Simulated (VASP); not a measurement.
Ge (diamond) is relaxed at rising pressure, each step from the one before. Symmetry mostly holds the structure type, and other phases were not tried. The mesh and the smearing change along the series, which can leave a small step in it.

Space group Fd-3m, origin choice 1 (No. 227); a = b = c = 5.671 Å, α = β = γ = 90.00°

```json
[
 {"atom": "Ge", "site": "8b", "symmetry": "-43m", "x": "0.5000", "y": "0.5000", "z": "0.5000"}
]
```
(The calculation used a cell of 2 atoms; values per cell refer to that cell.)

These are PBEsol GGA, VASP's PBE PAW potentials (set 64) (plane waves; VASP) values and carry that method's errors. Numerical set-up: 500 eV cut-off, Γ-centred meshes as listed, first-order Methfessel-Paxton smearing of 0.10 eV at 0 and 45 GPa and Gaussian smearing of 0.05 eV at the pressures between, potentials Ge_d.

```json
[
 {"P (GPa)": "0", "V (Å³/atom)": "22.80", "H − H(0) (eV/atom)": "0.000", "space group": "Fd-3m", "k-mesh": "11×11×11"},
 {"P (GPa)": "5", "V (Å³/atom)": "…", "H − H(0) (eV/atom)": "…", "space group": "Fd-3m", "k-mesh": "8×8×8"},
 {"P (GPa)": "10", "V (Å³/atom)": "20.38", "H − H(0) (eV/atom)": "1.345", "space group": "Fd-3m", "k-mesh": "8×8×8"},
 {"P (GPa)": "20", "V (Å³/atom)": "18.88", "H − H(0) (eV/atom)": "2.566", "space group": "Fd-3m", "k-mesh": "9×9×9"},
 {"P (GPa)": "30", "V (Å³/atom)": "17.80", "H − H(0) (eV/atom)": "3.711", "space group": "Fd-3m", "k-mesh": "9×9×9"},
 {"P (GPa)": "45", "V (Å³/atom)": "…", "H − H(0) (eV/atom)": "…", "space group": "Fd-3m", "k-mesh": "12×12×12"}
]
```

Question: What belongs in the gaps?

Answer: 
- 45, V (Å³/atom): 16.62
- 45, H − H(0) (eV/atom): 5.319
- 5, V (Å³/atom): 21.39
- 5, H − H(0) (eV/atom): 0.694

Pressures at which the relaxation failed are left out.

The compound is Ge in the diamond structure.
